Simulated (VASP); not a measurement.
OSZICAR of a VASP run on Si (diamond):

File OSZICAR:
```
       N       E                     dE             d eps       ncg     rms          rms(c)
DAV:   1     0.806608188366E+01    0.80661E+01   -0.33678E+03   560   0.761E+02
DAV:   2    -0.112427768704E+02   -0.19309E+02   -0.18363E+02   840   0.859E+01
DAV:   3    -0.115083047449E+02   -0.26553E+00   -0.26553E+00   736   0.125E+01
DAV:   4    -0.115091625592E+02   -0.85781E-03   -0.85781E-03   888   0.776E-01
DAV:   5    -0.115091629932E+02   -0.43397E-06   -0.43330E-06   760   0.159E-02    0.604E+00
DAV:   6    -0.112741249013E+02    0.23504E+00   -0.16906E-01   648   0.214E+00    0.367E+00
DAV:   7    -0.111770532362E+02    0.97072E-01   -0.26567E-01   704   0.276E+00    0.374E-01
DAV:   8    -0.111772783539E+02   -0.22512E-03   -0.65801E-03   616   0.633E-01    0.868E-02
DAV:   9    -0.111773123870E+02   -0.34033E-04   -0.11232E-04   920   0.878E-02    0.625E-02
DAV:  10    -0.111773192162E+02   -0.68292E-05   -0.19340E-05   600   0.292E-02    0.210E-02
DAV:  11    -0.111773189708E+02    0.24535E-06   -0.32943E-07   576   0.472E-03
   1 F= -.47351945E+01 E0= -.47351735E+01  d E =-.473519E+01
       N       E                     dE             d eps       ncg     rms          rms(c)
DAV:   1    -0.102086842232E+02    0.96863E+00   -0.54153E+00   616   0.144E+01    0.269E+00
DAV:   2    -0.100911180907E+02    0.11757E+00   -0.11770E-01   760   0.240E+00    0.156E+00
DAV:   3    -0.100421062446E+02    0.49012E-01   -0.10837E-01   600   0.176E+00    0.419E-01
DAV:   4    -0.100418639186E+02    0.24233E-03   -0.12586E-03   808   0.336E-01    0.332E-01
DAV:   5    -0.100414553964E+02    0.40852E-03   -0.10047E-04   640   0.948E-02    0.159E-02
DAV:   6    -0.100414498607E+02    0.55357E-05   -0.41401E-06   784   0.152E-02    0.119E-02
DAV:   7    -0.100414482079E+02    0.16528E-05   -0.56274E-07   344   0.529E-03    0.269E-03
DAV:   8    -0.100414482991E+02   -0.91176E-07   -0.27147E-08   360   0.142E-03
   2 F= -.45518686E+01 E0= -.45516756E+01  d E =0.183326E+00
       N       E                     dE             d eps       ncg     rms          rms(c)
DAV:   1    -0.109808411861E+02   -0.93939E+00   -0.22539E+00   624   0.881E+00    0.165E+00
DAV:   2    -0.109316486455E+02    0.49193E-01   -0.49411E-02   712   0.158E+00    0.105E+00
DAV:   3    -0.109089428563E+02    0.22706E-01   -0.54047E-02   624   0.121E+00    0.273E-01
DAV:   4    -0.109088816583E+02    0.61198E-04   -0.66812E-04   744   0.234E-01    0.208E-01
DAV:   5    -0.109087334264E+02    0.14823E-03   -0.41728E-05   672   0.568E-02    0.566E-03
DAV:   6    -0.109087338334E+02   -0.40706E-06   -0.12903E-06   672   0.943E-03
   3 F= -.47940376E+01 E0= -.47938824E+01  d E =-.588431E-01
       N       E                     dE             d eps       ncg     rms          rms(c)
DAV:   1    -0.108981454373E+02    0.10588E-01   -0.62680E-04   632   0.149E-01    0.269E-02
DAV:   2    -0.108981325670E+02    0.12870E-04   -0.13356E-05   704   0.254E-02    0.163E-02
DAV:   3    -0.108981277211E+02    0.48459E-05   -0.13830E-05   632   0.194E-02    0.444E-03
DAV:   4    -0.108981278244E+02   -0.10330E-06   -0.14729E-07   296   0.370E-03
   4 F= -.47941149E+01 E0= -.47939581E+01  d E =-.589204E-01
```

Problem. Which electronic solver shows in the log?

Solution. It is blocked Davidson (ALGO = Normal, or the opening steps of other solvers). The INCAR had ALGO = Normal.

Problem. Can the final energy be trusted as converged?

Solution. Self-consistency was reached. It stopped with EDIFF = 1E-6, NELM = 100, NSW = 40 and EDIFFG = -0.02 after 4 ionic steps (PBEsol GGA, plane waves, VASP's PBE PAW potentials (set 64)). Energy and stress use the plane-wave basis of the starting cell.

The compound is Si in the diamond structure. This run relaxes it under an external pressure of 30 GPa, so the F and E0 that close each ionic step include the pressure–volume term, while the DAV lines don't. Real silicon turns into denser metallic phases well below this pressure, so the diamond structure is hypothetical here. Symmetry was kept, so distortions that lower it aren't found.
